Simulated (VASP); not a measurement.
```xyz
1
Lattice="-1.4940 1.4940 1.4940 1.4940 -1.4940 1.4940 1.4940 1.4940 -1.4940" Properties=species:S:1:pos:R:3 pbc="T T T"
V      0.0000     0.0000     0.0000
```

These are PBE GGA, VASP's PBE PAW potentials (set 64) (plane waves; VASP) values and carry that method's errors. Run with 480 eV cut-off, 20×20×20 Γ-centred mesh, first-order Methfessel-Paxton smearing of 0.10 eV, potentials V_sv.

Each row applies one change to this cell, which was relaxed at other settings and keeps the small stress of the first row; at a fixed cut-off the stress holds a Pulay part, so it need not integrate to ΔE exactly. Stress is in GPa, positive when the cell is compressed.

```
change                                    ΔE (meV/atom)    σxx    σyy    σzz  largest shear component, with its sign (GPa)  largest force (eV/Å)
----------------------------------------  -------------  -----  -----  -----  --------------------------------------------  --------------------
none                                                0.0   1.55   1.55   1.55                                          0.00                 0.000
biaxial strain of +0.5 % in the xy plane           -0.8  -0.55  -0.55   0.18                                          0.00                 0.000
biaxial strain of -0.5 % in the xy plane              …      …      …      …                                             …                     …
biaxial strain of +1.0 % in the xy plane            0.2  -2.56  -2.56  -1.14                                          0.00                 0.000
biaxial strain of -1.0 % in the xy plane            6.9   6.03   6.03   4.51                                          0.00                 0.000
biaxial strain of +1.5 % in the xy plane            2.8  -4.47  -4.47  -2.41                                          0.00                 0.000
biaxial strain of -1.5 % in the xy plane           13.1   8.40   8.40   6.11                                          0.00                 0.000
biaxial strain of +2.0 % in the xy plane              …      …      …      …                                             …                     …
biaxial strain of -2.0 % in the xy plane           21.3  10.86  10.86   7.81                                          0.00                 0.000
biaxial strain of +2.5 % in the xy plane           12.8  -7.97  -7.97  -4.88                                          0.00                 0.000
biaxial strain of -2.5 % in the xy plane           31.5  13.41  13.41   9.60                                          0.00                 0.000
biaxial strain of +3.0 % in the xy plane           20.0  -9.58  -9.58  -6.06                                          0.00                 0.000
biaxial strain of -3.0 % in the xy plane           43.7  16.08  16.08  11.46                                          0.00                 0.000
```

Q: Fill in the missing entries.

A: 
- biaxial strain of +2.0 % in the xy plane, ΔE (meV/atom): 7.1
- biaxial strain of +2.0 % in the xy plane, σxx: -6.27
- biaxial strain of +2.0 % in the xy plane, σyy: -6.27
- biaxial strain of +2.0 % in the xy plane, σzz: -3.66
- biaxial strain of +2.0 % in the xy plane, largest shear component, with its sign (GPa): 0.00
- biaxial strain of +2.0 % in the xy plane, largest force (eV/Å): 0.000
- biaxial strain of -0.5 % in the xy plane, ΔE (meV/atom): 2.5
- biaxial strain of -0.5 % in the xy plane, σxx: 3.74
- biaxial strain of -0.5 % in the xy plane, σyy: 3.74
- biaxial strain of -0.5 % in the xy plane, σzz: 2.99
- biaxial strain of -0.5 % in the xy plane, largest shear component, with its sign (GPa): 0.00
- biaxial strain of -0.5 % in the xy plane, largest force (eV/Å): 0.000

Failed runs are left out, and for metals the shear rows, which the mesh's noise covers.

The compound is V in the bcc structure. The run is not spin-polarised, so no magnetic state was tried.
